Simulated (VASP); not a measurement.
# LaN in VASP: notebook

The runs below take LaN through single point, with PBE+D3(BJ).

Everything below comes from runs of VASP 6.6.1. Logs are shortened: lines on timing, memory, paths and dates and some standing lists are left out, and cuts for length are marked.

## Step 1: Starting point

The cell holds a slab with vacuum, 2 atoms: a = 4.025 Å, b = 4.025 Å, c = 28.000 Å, α = 90.00°, β = 90.00°, γ = 120.00°.

The cell was built by a generator and needn't be a form met in nature.

## Step 2: Single point, PBE+D3(BJ)

Contents of INCAR:

```
SYSTEM = LaN
ALGO = Fast
DIPOL = 0.5 0.5 0.500
EDIFF = 1E-7
ENCUT = 520
GGA = PE
IDIPOL = 3
ISIF = 2
ISMEAR = 0
IVDW = 12
LASPH = .TRUE.
LCHARG = .FALSE.
LDIPOL = .TRUE.
LREAL = .FALSE.
LWAVE = .FALSE.
NBANDS = 15
NELM = 100
PREC = Accurate
SIGMA = 0.1
```

Contents of KPOINTS:

```
k-points
0
G
  12 12 1
  0 0 0
```

Contents of POSCAR:

```
LaN
1.0
    4.0248520808      0.0000000000      0.0000000000
   -2.0124260404      3.4856241484      0.0000000000
    0.0000000000      0.0000000000     28.0000000000
La N
1 1
Direct
    0.3333333333      0.6666666667      0.4985495128
    0.6666666667      0.3333333333      0.5014504872
```

Potentials or basis: VASP PAW PBE potentials, release 64 (La, N).

On the command line:

```
> cat potpaw_PBE.64/La/POTCAR potpaw_PBE.64/N/POTCAR > POTCAR
> mpirun -np 1 vasp_std > vasp.out
```

OUTCAR:

```text
SYSTEM = LaN
   EDIFF = 1E-7
   ENCUT = 520
   GGA = PE
   ISIF = 2
   ISMEAR = 0
   IVDW = 12
   LASPH = .TRUE.
   LREAL = .FALSE.
   NELM = 100
   PREC = Accurate
 IVDW          = 12

 ion  position               nearest neighbor table
   1  0.333  0.667  0.499-   2 2.33   2 2.33   2 2.33
   2  0.667  0.333  0.501-   1 2.33   1 2.33   1 2.33

  LATTYP: Found a hexagonal cell.
 ALAT       =     4.0248520808
 C/A-ratio  =     6.9567774015

  Lattice vectors:

 A1 = (   4.0248520808,   0.0000000000,   0.0000000000)
 A2 = (  -2.0124260404,   3.4856241484,   0.0000000000)
 A3 = (   0.0000000000,   0.0000000000,  28.0000000000)

Analysis of symmetry for initial positions (statically):
=====================================================================
 Subroutine PRICEL returns:
 Original cell was already a primitive cell.

 Routine SETGRP: Setting up the symmetry group for a
 hexagonal supercell.

 Subroutine GETGRP returns: Found  6 space group operations
 (whereof  6 operations were pure point group operations)
 out of a pool of 24 trial point group operations.

The static configuration has the point symmetry C_3v.

Analysis of symmetry for dynamics (positions and initial velocities):
=====================================================================
 Subroutine PRICEL returns:
 Original cell was already a primitive cell.

 Routine SETGRP: Setting up the symmetry group for a
 hexagonal supercell.

 Subroutine GETGRP returns: Found  6 space group operations
 (whereof  6 operations were pure point group operations)
 out of a pool of 24 trial point group operations.

The dynamic configuration has the point symmetry C_3v.

 Subroutine INISYM returns: Found  6 space group operations
 (whereof  6 operations are pure point group operations),
 and found     1 'primitive' translations

----------------------------------------------------------------------------------------

                                     Primitive cell

  volume of cell :     392.8154

  direct lattice vectors                    reciprocal lattice vectors
     4.024852081  0.000000000  0.000000000     0.248456336  0.143446332  0.000000000
    -2.012426040  3.485624148  0.000000000     0.000000000  0.286892665  0.000000000
     0.000000000  0.000000000 28.000000000     0.000000000  0.000000000  0.035714286

  length of vectors
     4.024852081  4.024852081 28.000000000     0.286892665  0.286892665  0.035714286

  position of ions in fractional coordinates (direct lattice)
     0.333333333  0.666666667  0.498549513
     0.666666667  0.333333333  0.501450487
[... 90 lines left out ...]
     AMIX     =   0.40;   BMIX     =  1.00
     AMIX_MAG =   1.60;   BMIX_MAG =  1.00
  volume/ion in A,a.u.               =     196.41      1325.42
  Fermi-wavevector in a.u.,A,eV,Ry     =   0.563273  1.064431  4.316803  0.317276
  Thomas-Fermi vector in A             =   1.600344
   LORBIT       =      0    0 simple, 1 ext, 2 COOP (PROOUT), +10 PAW based schemes
   GGA     = PE    functional components
   LHFCALC =     F    Hartree Fock is set to
   AEXX    =    0.0000 exact exchange contribution
   IVDW    =    12    specifies the selected vdW correction
   LEPSILON=     F    determine dielectric tensor
   LRPA    =     F    only Hartree local field effects (RPA)
 non-spin polarized calculation
 RMM-DIIS sequential band-by-band and
 Gauss-broadening in eV      SIGMA  =   0.10
  energy-cutoff  :      520.00
  volume of cell :      392.82
 maximum number of plane-waves:     10629
 NGX is ok and might be reduce to    30
   NGX = 15   NGY = 15   NGZ =105

 number of electron      16.0000005 magnetization

 dipolmoment           0.000000      0.000000      0.028143 electrons x Angstroem

 Free energy of the ion-electron system (eV)
  ---------------------------------------------------
  ext. energy  EPLUGINS =         0.00000000
  ---------------------------------------------------
  free energy    TOTEN  =       -14.60882642 eV

  energy without entropy =      -14.60265532  energy(sigma->0) =      -14.60574087

 E-fermi :  -1.1390     XC(G=0):  -1.6345

 val. band max:       -1.2034018651   @ k =   0.3333   0.2500   0.0000
 cond. band min:      -1.1383898630   @ k =   0.0833   0.0000   0.0000
 fundamental gap:      0.0650120021
 Fermi energy:        -1.1389886975

 k-point     1 :       0.0000    0.0000    0.0000
  band No.  band energies     occupation
      1     -33.0338      2.00000
      2     -17.1410      2.00000
      3     -16.5595      2.00000
      4     -16.5595      2.00000
      5     -13.4340      2.00000
      6      -3.7924      2.00000
      7      -3.7924      2.00000
      8      -2.5627      2.00000
      9      -1.2283      1.79345
     10       1.0059      0.00000
     11       1.9523      0.00000
     12       1.9671      0.00000
     13       2.0380      0.00000
     14       2.1139      0.00000
[... 311 lines left out ...]
      2     -18.1339      2.00000
      3     -17.1136      2.00000
      4     -17.0091      2.00000
      5     -11.3180      2.00000
      6      -3.3682      2.00000
      7      -3.1566      2.00000
      8      -1.0571      0.24694
      9       0.2673      0.00000
     10       0.6188      0.00000
     11       1.8140      0.00000
     12       1.9715      0.00000
     13       2.0741      0.00000
     14       2.1535      0.00000
     15       2.1838      0.00000

------------------------ aborting loop because EDIFF is reached ----------------------------------------

 vacuum level on the upper side and lower side of the slab       (xc-potential included)         0.159        -0.190

 Edisp (eV)   -0.19320

 E8    (eV) :    -0.0990

  FORCE on cell =-STRESS in cart. coord.  units (eV):
  Direction    XX          YY          ZZ          XY          YZ          ZX
  --------------------------------------------------------------------------------------
  -------------------------------------------------------------------------------------
  Total      -0.06273    -0.06273    -0.01834     0.00000     0.00000     0.00000
  in kB      -0.25587    -0.25587    -0.07479     0.00000     0.00000     0.00000
  external pressure =       -0.20 kB  Pullay stress =        0.00 kB

 VOLUME and BASIS-vectors are now :
 -----------------------------------------------------------------------------
  energy-cutoff  :      520.00
  volume of cell :      392.82
      direct lattice vectors                 reciprocal lattice vectors
     4.024852081  0.000000000  0.000000000     0.248456336  0.143446332  0.000000000
    -2.012426040  3.485624148  0.000000000     0.000000000  0.286892665  0.000000000
     0.000000000  0.000000000 28.000000000     0.000000000  0.000000000  0.035714286

 POSITION                                       TOTAL-FORCE (eV/Angst)
 -----------------------------------------------------------------------------------
     -0.00000      2.32375     13.95939         0.000000     -0.000000      0.003234
      2.01243      1.16187     14.04061        -0.000000      0.000000     -0.003234
 -----------------------------------------------------------------------------------
    total drift:                                0.000000     -0.000000      0.001154

  FREE ENERGIE OF THE ION-ELECTRON SYSTEM (eV)
  ---------------------------------------------------
  free  energy   TOTEN  =       -14.8020223887 eV

  energy  without entropy=      -14.7958512853  energy(sigma->0) =      -14.79893684

 vacuum level on the upper side and lower side of the slab         1.225         0.866
```

OSZICAR:

```text
N       E                     dE             d eps       ncg     rms          rms(c)
DAV:   1     0.198361167369E+03    0.19836E+03   -0.48575E+03   610   0.743E+02
DAV:   2     0.289984279025E+02   -0.16936E+03   -0.15201E+03  1052   0.182E+02
DAV:   3    -0.175154214912E+02   -0.46514E+02   -0.44301E+02   755   0.131E+02
[... 13 lines left out ...]
RMM:  60    -0.146088260400E+02   -0.11226E-06   -0.13092E-06   708   0.533E-03    0.522E-04
RMM:  61    -0.146088261437E+02   -0.10373E-06   -0.11994E-06   700   0.490E-03    0.469E-04
RMM:  62    -0.146088262427E+02   -0.98993E-07   -0.11086E-06   692   0.431E-03    0.469E-04
RMM:  63    -0.146088263406E+02   -0.97929E-07   -0.10992E-06   671   0.390E-03    0.467E-04
RMM:  64    -0.146088264233E+02   -0.82708E-07   -0.94034E-07   664   0.382E-03
   1 F= -.14802022E+02 E0= -.14798937E+02  d E =-.617110E-02
```

stdout:

```text
POSCAR found type information on POSCAR LaN
 POSCAR found :  2 types and       2 ions
 scaLAPACK will be used
 LDA part: xc-table for (Slater+PW92), standard interpolation
 POSCAR, INCAR and KPOINTS ok, starting setup
 FFT: planning ... GRIDC
 FFT: planning ... GRID_SOFT
 FFT: planning ... GRID
 WAVECAR not read
 entering main loop
WARNING in EDDRMM: call to ZHEGV failed, returncode =   8  4     10
WARNING in EDDRMM: call to ZHEGV failed, returncode =   8  4      8
WARNING in EDDRMM: call to ZHEGV failed, returncode =   8  4      6
```

Run time: 6.9 min. Hardware: 1 thread of Intel Xeon 6975P-C (Granite Rapids), shared host; peak memory 0.55 GiB.

Results:

| Quantity | Value |
| --- | --- |
| Free energy | -14.8020 eV |
| Largest force | 0.003 eV/Å |
| Band gap on the k mesh | none (metal or under the smearing width) |
| Dispersion energy per atom | -0.097 eV |

Forces in eV/Å, atoms in the order of the input:
```
La   0.000  0.000  0.003
N    0.000  0.000 -0.003
```

## Step 3: Single point, PBE+D3(BJ)

Contents of INCAR:

```
ALGO = Normal ; DIPOL = 0.5 0.5 0.500
EDIFF = 1E-6 ; ENCUT = 520
GGA = PE ; IDIPOL = 3
ISIF = 2 ; ISMEAR = 0
IVDW = 12 ; LASPH = True
LCHARG = True ; LDIPOL = True
LELF = True ; LREAL = False
LVACPOTAV = True ; LVHAR = True
LWAVE = False ; NBANDS = 15
NELM = 100 ; PREC = Accurate
SIGMA = 0.1
```

Contents of KPOINTS:

```
k-points
0
Gamma
  12 12 1
```

Contents of POSCAR:

```
LaN
1.0
    4.0270562943      0.0000000000      0.0000000000
   -2.0135281471      3.4875330533      0.0000000000
    0.0000000000      0.0000000000     28.0000000000
La N
1 1
Direct
    0.3333333333      0.6666666667      0.4994676268
    0.6666666667      0.3333333333      0.5005323732
```

Potentials or basis: VASP PAW PBE potentials, release 64 (La, N).

On the command line:

```
> cat potpaw_PBE.64/La/POTCAR potpaw_PBE.64/N/POTCAR > POTCAR
> mpirun -np 1 vasp_std > vasp.out
```

OUTCAR:

```text
EDIFF = 1E-6
   ENCUT = 520
   GGA = PE
   ISIF = 2
   ISMEAR = 0
   IVDW = 12
   LASPH = True
   LREAL = False
   NELM = 100
   PREC = Accurate
 IVDW          = 12

 ion  position               nearest neighbor table
   1  0.333  0.667  0.499-   2 2.33   2 2.33   2 2.33
   2  0.667  0.333  0.501-   1 2.33   1 2.33   1 2.33

  LATTYP: Found a hexagonal cell.
 ALAT       =     4.0270562943
 C/A-ratio  =     6.9529696020

  Lattice vectors:

 A1 = (   4.0270562943,   0.0000000000,   0.0000000000)
 A2 = (  -2.0135281471,   3.4875330533,   0.0000000000)
 A3 = (   0.0000000000,   0.0000000000,  28.0000000000)

Analysis of symmetry for initial positions (statically):
=====================================================================
 Subroutine PRICEL returns:
 Original cell was already a primitive cell.

 Routine SETGRP: Setting up the symmetry group for a
 hexagonal supercell.

 Subroutine GETGRP returns: Found  6 space group operations
 (whereof  6 operations were pure point group operations)
 out of a pool of 24 trial point group operations.

The static configuration has the point symmetry C_3v.

Analysis of symmetry for dynamics (positions and initial velocities):
=====================================================================
 Subroutine PRICEL returns:
 Original cell was already a primitive cell.

 Routine SETGRP: Setting up the symmetry group for a
 hexagonal supercell.

 Subroutine GETGRP returns: Found  6 space group operations
 (whereof  6 operations were pure point group operations)
 out of a pool of 24 trial point group operations.

The dynamic configuration has the point symmetry C_3v.

 Subroutine INISYM returns: Found  6 space group operations
 (whereof  6 operations are pure point group operations),
 and found     1 'primitive' translations

----------------------------------------------------------------------------------------

                                     Primitive cell

  volume of cell :     393.2458

  direct lattice vectors                    reciprocal lattice vectors
     4.027056294  0.000000000  0.000000000     0.248320343  0.143367817  0.000000000
    -2.013528147  3.487533053  0.000000000     0.000000000  0.286735634  0.000000000
     0.000000000  0.000000000 28.000000000     0.000000000  0.000000000  0.035714286

  length of vectors
     4.027056294  4.027056294 28.000000000     0.286735634  0.286735634  0.035714286

  position of ions in fractional coordinates (direct lattice)
     0.333333333  0.666666667  0.499467627
     0.666666667  0.333333333  0.500532373

  ion indices of the primitive-cell ions
   primitive index   ion index
                 1           1
                 2           2

----------------------------------------------------------------------------------------

 KPOINTS: k-points

Automatic generation of k-mesh.
 Grid dimensions read from file:
 generate k-points for:   12   12    1

 Generating k-lattice:

  Cartesian coordinates                     Fractional coordinates (reciprocal lattice)
     0.020693362  0.011947318  0.000000000     0.083333333 -0.000000000  0.000000000
     0.000000000  0.023894636  0.000000000     0.000000000  0.083333333  0.000000000
     0.000000000  0.000000000  0.035714286     0.000000000  0.000000000  1.000000000

  Length of vectors
     0.023894636  0.023894636  0.035714286

[... 36 lines left out ...]
   NGXF,Y,Z  is equivalent  to a cutoff of  24.77, 24.77, 24.94 a.u.
 SYSTEM =  unknown system
   PREC   = accura    normal or accurate (medium, high low for compatibility)
   ISTART =      0    job   : 0-new  1-cont  2-samecut
   ICHARG =      2    charge: 1-file 2-atom 10-const
   ISPIN  =      1    spin polarized calculation?
   LNONCOLLINEAR =      F non collinear calculations
   LSORBIT =      F    spin-orbit coupling
   LASPH  =      T    aspherical Exc in radial PAW
   ENCUT  =  520.0 eV  38.22 Ry    6.18 a.u.   7.49  7.49 52.06*2*pi/ulx,y,z
   NELM   =    100;   NELMIN=  2; NELMDL= -5     # of ELM steps
   EDIFF  = 0.1E-05   stopping-criterion for ELM
   LREAL  =      F    real-space projection
   EDIFFG = 0.1E-04   stopping-criterion for IOM
   NSW    =      0    number of steps for IOM
   IBRION =     -1    ionic relax: 0-MD 1-quasi-New 2-CG
   NFREE  =      0    steps in history (QN), initial steepest desc. (CG)
   ISIF   =      2    stress and relaxation
   ISYM   =      2    0-nonsym 1-usesym 2-fastsym
   POTIM  = 0.5000    time-step for ionic-motion
   TEBEG  =    0.0;   TEEND  =   0.0 temperature during run
   PSTRESS=    0.0 pullay stress
   NELECT =      16.0000    total number of electrons
   NUPDOWN=      -1.0000    fix difference up-down
   EMIN   =  10.00;   EMAX   =-10.00  energy-range for DOS
   EFERMI =   0.00;   METHOD = LEGACY
   ISMEAR =     0;   SIGMA  =   0.10  broadening in eV -4-tet -1-fermi 0-gaus
   EFERMI_NEDOS =   21; number of points for ismear=-14 and -15
   IALGO  =     38    algorithm
   IMIX   =      4    mixing-type and parameters
     AMIX     =   0.40;   BMIX     =  1.00
     AMIX_MAG =   1.60;   BMIX_MAG =  1.00
  volume/ion in A,a.u.               =     196.62      1326.88
  Fermi-wavevector in a.u.,A,eV,Ry     =   0.563067  1.064042  4.313653  0.317045
  Thomas-Fermi vector in A             =   1.600052
   LORBIT       =      0    0 simple, 1 ext, 2 COOP (PROOUT), +10 PAW based schemes
   GGA     = PE    functional components
   LHFCALC =     F    Hartree Fock is set to
   AEXX    =    0.0000 exact exchange contribution
   IVDW    =    12    specifies the selected vdW correction
   LEPSILON=     F    determine dielectric tensor
   LRPA    =     F    only Hartree local field effects (RPA)
 non-spin polarized calculation
 Gauss-broadening in eV      SIGMA  =   0.10
  energy-cutoff  :      520.00
  volume of cell :      393.25
 maximum number of plane-waves:     10659
 NGX is ok and might be reduce to    30
   NGX = 15   NGY = 15   NGZ =105

 number of electron      16.0000003 magnetization

 dipolmoment           0.000000      0.000000      0.010077 electrons x Angstroem

 Free energy of the ion-electron system (eV)
  ---------------------------------------------------
  ext. energy  EPLUGINS =         0.00000000
  ---------------------------------------------------
  free energy    TOTEN  =       -14.60890663 eV

  energy without entropy =      -14.60279929  energy(sigma->0) =      -14.60585296

 E-fermi :  -1.1003     XC(G=0):  -1.6425

 val. band max:       -1.1010671552   @ k =   0.0833  -0.0000   0.0000
 cond. band min:      -1.0087372930   @ k =   0.3333   0.3333   0.0000
 fundamental gap:      0.0923298622
 Fermi energy:        -1.1003381507

 k-point     1 :       0.0000    0.0000    0.0000
  band No.  band energies     occupation
      1     -33.0223      2.00000
      2     -17.1291      2.00000
      3     -16.5495      2.00000
      4     -16.5495      2.00000
      5     -13.4280      2.00000
      6      -3.7819      2.00000
      7      -3.7819      2.00000
      8      -2.5445      2.00000
      9      -1.1913      1.80156
     10       0.2666      0.00000
     11       0.8758      0.00000
     12       1.0550      0.00000
     13       1.2882      0.00000
     14       1.3810      0.00000
[... 311 lines left out ...]
      2     -18.1217      2.00000
      3     -17.1016      2.00000
      4     -17.0002      2.00000
      5     -11.3039      2.00000
      6      -3.3646      2.00000
      7      -3.1530      2.00000
      8      -1.0087      0.19517
      9       0.2855      0.00000
     10       0.5820      0.00000
     11       1.3060      0.00000
     12       1.8396      0.00000
     13       1.9808      0.00000
     14       2.1027      0.00000
     15       2.1030      0.00000

------------------------ aborting loop because EDIFF is reached ----------------------------------------

 Edisp (eV)   -0.19299

 E8    (eV) :    -0.0989

  FORCE on cell =-STRESS in cart. coord.  units (eV):
  Direction    XX          YY          ZZ          XY          YZ          ZX
  --------------------------------------------------------------------------------------
  -------------------------------------------------------------------------------------
  Total      -0.02803    -0.02803    -0.01806    -0.00000     0.00000     0.00000
  in kB      -0.11422    -0.11422    -0.07360    -0.00000     0.00000     0.00000
  external pressure =       -0.10 kB  Pullay stress =        0.00 kB

 VOLUME and BASIS-vectors are now :
 -----------------------------------------------------------------------------
  energy-cutoff  :      520.00
  volume of cell :      393.25
      direct lattice vectors                 reciprocal lattice vectors
     4.027056294  0.000000000  0.000000000     0.248320343  0.143367817  0.000000000
    -2.013528147  3.487533053  0.000000000     0.000000000  0.286735634  0.000000000
     0.000000000  0.000000000 28.000000000     0.000000000  0.000000000  0.035714286

 POSITION                                       TOTAL-FORCE (eV/Angst)
 -----------------------------------------------------------------------------------
     -0.00000      2.32502     13.98509        -0.000000      0.000000     -0.003818
      2.01353      1.16251     14.01491         0.000000      0.000000      0.003818
 -----------------------------------------------------------------------------------
    total drift:                               -0.000000     -0.000000     -0.002072

  FREE ENERGIE OF THE ION-ELECTRON SYSTEM (eV)
  ---------------------------------------------------
  free  energy   TOTEN  =       -14.8019003734 eV

  energy  without entropy=      -14.7957930306  energy(sigma->0) =      -14.79884670

 vacuum level on the upper side and lower side of the slab         1.120         0.990
```

Run time: 2.4 min. Hardware: 1 thread of Intel Xeon 6975P-C (Granite Rapids), shared host; peak memory 0.55 GiB.

Results:

- Free energy: -14.8019 eV
- Largest force: 0.004 eV/Å
- Band gap on the k mesh: none (metal or under the smearing width)
- Dispersion energy per atom: -0.096 eV
- Work function of the upper face: 2.22 eV
- Work function of the lower face: 2.09 eV

Forces on the atoms (eV/Å):
```
La   0.000  0.000 -0.004
N    0.000  0.000  0.004
```

Levels at points of the mesh, in eV from the Fermi level:
| k point | band 4 | band 5 | band 6 | band 7 | band 8 | band 9 | band 10 | band 11 | band 12 | band 13 |
| --- | --- | --- | --- | --- | --- | --- | --- | --- | --- | --- |
| (0.00, 0.00, 0.00) | -15.45 | -12.33 | -2.68 | -2.68 | -1.44 | -0.09 | 1.37 | 1.98 | 2.16 | 2.39 |
| (0.50, 0.00, 0.00) | -15.68 | -10.60 | -2.28 | -1.75 | -0.77 | 1.78 | 2.19 | 2.53 | 2.83 | 3.08 |
